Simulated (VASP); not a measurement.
The input asks for HSE06 screened hybrid (exact exchange on a k-mesh reduced by 3x3x1) with D3 dispersion (Becke-Johnson damping), VASP's PBE PAW potentials (set 64) (plane waves; VASP).

The input files of a VASP run:

KPOINTS:
```
Automatic mesh
0
Gamma
12 12 1
0 0 0
```

**POSCAR**
```
MoTe2, 3 layers
1
    3.4933893117    -0.0000000000     0.0000000000
   -1.7466946558     3.0253645159    -0.0000000000
    0.0000000000     0.0000000000    34.0749239227
Te Mo
6 3
Direct
  0.3333330000   0.6666670000   0.3525171900
  0.3333330000   0.6666670000   0.2459696704
  0.6666670000   0.3333330000   0.5532224389
  0.3333330000   0.6666670000   0.7540303296
  0.3333330000   0.6666670000   0.6474828100
  0.6666670000   0.3333330000   0.4467775611
  0.6666670000   0.3333330000   0.2991999757
  0.6666670000   0.3333330000   0.7008000243
  0.3333330000   0.6666670000   0.5000000000
```

**INCAR**
```
SYMPREC=1E-4
NKREDY=3
NKREDX=3
ENCUT=400   # plane-wave cut-off (eV)
LREAL=.False.
LWAVE=.False.
LASPH=.True.   # aspherical one-centre terms
EDIFF=1E-5   # SCF stop (eV)
ISIF=0
ALGO=Normal   # blocked Davidson
LMAXMIX=4
AEXX=0.25
ISYM=3
ISMEAR=0
PRECFOCK=Fast
HFSCREEN=0.2
LCHARG=.False.
NELMIN=4
NELM=50
SYSTEM=MoTe2, 3 layers
SIGMA=0.05   # width (eV)
PREC=Normal
GGA=PE   # PBE
IVDW=12   # D3, Becke-Johnson
LHFCALC=.True.
LVHAR=.True.
```

POTCAR, in this order: Te Mo (PBE.64 set). Program: vasp_std. Read from the step before: WAVECAR.

What VASP printed:

File stdout:
```
 POSCAR found type information on POSCAR TeMo
 POSCAR found :  2 types and       9 ions
 Reading from existing POTCAR
 Reading from existing POTCAR

 -----------------------------------------------------------------------------
|                                                                             |
|     EEEEEEE  RRRRRR   RRRRRR   OOOOOOO  RRRRRR      ###     ###     ###     |
|     E        R     R  R     R  O     O  R     R     ###     ###     ###     |
|     E        R     R  R     R  O     O  R     R     ###     ###     ###     |
|     EEEEE    RRRRRR   RRRRRR   O     O  RRRRRR       #       #       #      |
|     E        R   R    R   R    O     O  R   R                               |
|     E        R    R   R    R   O     O  R    R      ###     ###     ###     |
|     EEEEEEE  R     R  R     R  OOOOOOO  R     R     ###     ###     ###     |
|                                                                             |
|     Unsupported xc functional, please specify VDW_S6, VDW_S8, VDW_A1        |
|     and VDW_A2 in the INCAR file.                                           |
|                                                                             |
|       ---->  I REFUSE TO CONTINUE WITH THIS SICK JOB ... BYE!!! <----       |
|                                                                             |
 -----------------------------------------------------------------------------
```

VASP stops with an error: Unsupported xc functional, please specify VDW_S6, VDW_S8, VDW_A1 and VDW_A2 in the INCAR file. ----> I REFUSE TO CONTINUE WITH THIS SICK JOB ... BYE!!! <----

The run stops before any SCF step, so it gives no energy or gap. Exact exchange would have been summed on a reduced mesh (NKRED).

The cell is a sheet with vacuum, built from MoTe2 (2H layered).
